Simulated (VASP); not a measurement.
All values below come from LDA (Ceperley-Alder, Perdew-Zunger), VASP's LDA PAW potentials (set 64) (plane waves; VASP 6.6.1).

Input for VASP

File KPOINTS:
```
Automatic mesh
0
Gamma
7 7 7
0 0 0
```

**INCAR**
```
ALGO=Normal
EDIFF=1E-6
EDIFFG=-0.02
ENCUT=500
IBRION=2
ISIF=3
ISMEAR=0
LASPH=.TRUE.
LCHARG=.FALSE.
LMAXMIX=4
LREAL=.FALSE.
LWAVE=.FALSE.
NELM=100
NSW=40
PREC=Accurate
PSTRESS=50
SIGMA=0.05
SYSTEM=TlCl
```

**POSCAR**
```
TlCl
1.0
  3.5701251213   0.0000000000   0.0000000000
  0.0000000000   3.5701251213   0.0000000000
  0.0000000000   0.0000000000   3.5701251213
Tl Cl
1 1
Cart
  0.0000000000   0.0000000000   0.0000000000
  1.7850625606   1.7850625606   1.7850625606
```

POTCAR, in this order: Tl_d Cl (LDA.64 set). Program: vasp_std.

The run wrote:

File OSZICAR:
```
       N       E                     dE             d eps       ncg     rms          rms(c)
DAV:   1     0.953379126277E+02    0.95338E+02   -0.10362E+04   592   0.126E+03
DAV:   2    -0.395544030741E+01   -0.99293E+02   -0.97095E+02   704   0.257E+02
DAV:   3    -0.715385686327E+01   -0.31984E+01   -0.31934E+01   590   0.434E+01
DAV:   4    -0.717661006160E+01   -0.22753E-01   -0.22751E-01   722   0.430E+00
DAV:   5    -0.717688007976E+01   -0.27002E-03   -0.27002E-03   590   0.437E-01    0.533E+00
DAV:   6    -0.695331996504E+01    0.22356E+00   -0.47434E-01   584   0.480E+00    0.342E+00
DAV:   7    -0.693795266402E+01    0.15367E-01   -0.83952E-02   608   0.182E+00    0.164E+00
DAV:   8    -0.693540397907E+01    0.25487E-02   -0.11344E-02   596   0.867E-01    0.150E-01
DAV:   9    -0.693520189764E+01    0.20208E-03   -0.63073E-04   656   0.199E-01    0.522E-02
DAV:  10    -0.693521106322E+01   -0.91656E-05   -0.17438E-04   602   0.952E-02    0.189E-02
DAV:  11    -0.693520805259E+01    0.30106E-05   -0.18630E-05   608   0.347E-02    0.116E-02
DAV:  12    -0.693520803742E+01    0.15176E-07   -0.11253E-06   374   0.912E-03
   1 F= -.55151381E+01 E0= -.55151381E+01  d E =-.551514E+01
```

**OUTCAR**
```
------------------------ aborting loop because EDIFF is reached ----------------------------------------
  FORCE on cell =-STRESS in cart. coord.  units (eV):
  Direction    XX          YY          ZZ          XY          YZ          ZX
  --------------------------------------------------------------------------------------
  Total        1.4256034      1.4256034      1.4256034      0.0000000      0.0000000      0.0000000
  in kB       50.1948315     50.1948315     50.1948315      0.0000000      0.0000000      0.0000000
  external PRESSURE =       0.1948315 kB  Pullay stress =      50.0000000 kB
  volume of cell :       45.50
      direct lattice vectors                 reciprocal lattice vectors
     3.570125121  0.000000000  0.000000000     0.280102228  0.000000000  0.000000000
     0.000000000  3.570125121  0.000000000     0.000000000  0.280102228  0.000000000
     0.000000000  0.000000000  3.570125121     0.000000000  0.000000000  0.280102228
  FREE ENERGIE OF THE ION-ELECTRON SYSTEM (eV)
  ---------------------------------------------------
  free  energy   TOTEN  =        -6.9352080374 eV

  energy  without entropy=       -6.9352080374  energy(sigma->0) =       -6.93520804
  enthalpy is  TOTEN    =        -5.5151381022 eV   P V=        1.4200699352

 reached required accuracy - stopping structural energy minimisation
```
(Selected blocks of OUTCAR.)

OUTCAR:
```
 val. band max:        4.9182686858   @ k =   0.4286   0.0000   0.0000

 cond. band min:       6.9006111348   @ k =   0.4286   0.4286   0.4286


 Fermi energy:         5.2174737441

 k-point     1 :       0.0000    0.0000    0.0000
  band No.  band energies     occupation
      1     -10.0380      2.00000
      2      -5.3740      2.00000
      3      -5.3740      2.00000
      4      -4.9207      2.00000
      5      -4.9207      2.00000
      6      -4.9207      2.00000
      7      -0.0106      2.00000
      8       2.5730      2.00000
      9       2.5730      2.00000
     10       2.5730      2.00000
     11      12.2151      0.00000
     12      12.2151      0.00000
     13      13.7209      0.00000
     14      13.7209      0.00000

 k-point     2 :       0.1429    0.0000    0.0000
  band No.  band energies     occupation
      1      -9.9501      2.00000
      2      -5.3672      2.00000
      3      -5.3170      2.00000
      4      -4.9557      2.00000
      5      -4.9557      2.00000
      6      -4.9176      2.00000
      7      -0.4720      2.00000
      8       2.6998      2.00000
      9       2.6998      2.00000
     10       2.9603      2.00000
     11      11.2197      0.00000
     12      12.3021      0.00000
     13      13.2532      0.00000
     14      13.2532      0.00000

 k-point     3 :       0.2857    0.0000    0.0000
  band No.  band energies     occupation
      1      -9.7374      2.00000
      2      -5.3520      2.00000
      3      -5.2039      2.00000
      4      -5.0322      2.00000
      5      -5.0322      2.00000
      6      -4.9105      2.00000
      7      -1.2749      2.00000
      8       3.0006      2.00000
      9       3.0006      2.00000
     10       3.8033      2.00000
     11       9.0385      0.00000
     12      12.2904      0.00000
     13      12.2904      0.00000
     14      12.5312      0.00000

 k-point     4 :       0.4286    0.0000    0.0000
  band No.  band energies     occupation
...
```

Unless said otherwise, spin-orbit coupling is left out, though it shifts the bands of the heavy elements here.

The compound is TlCl in the CsCl type structure. It was relaxed first under an external pressure of 5 GPa.
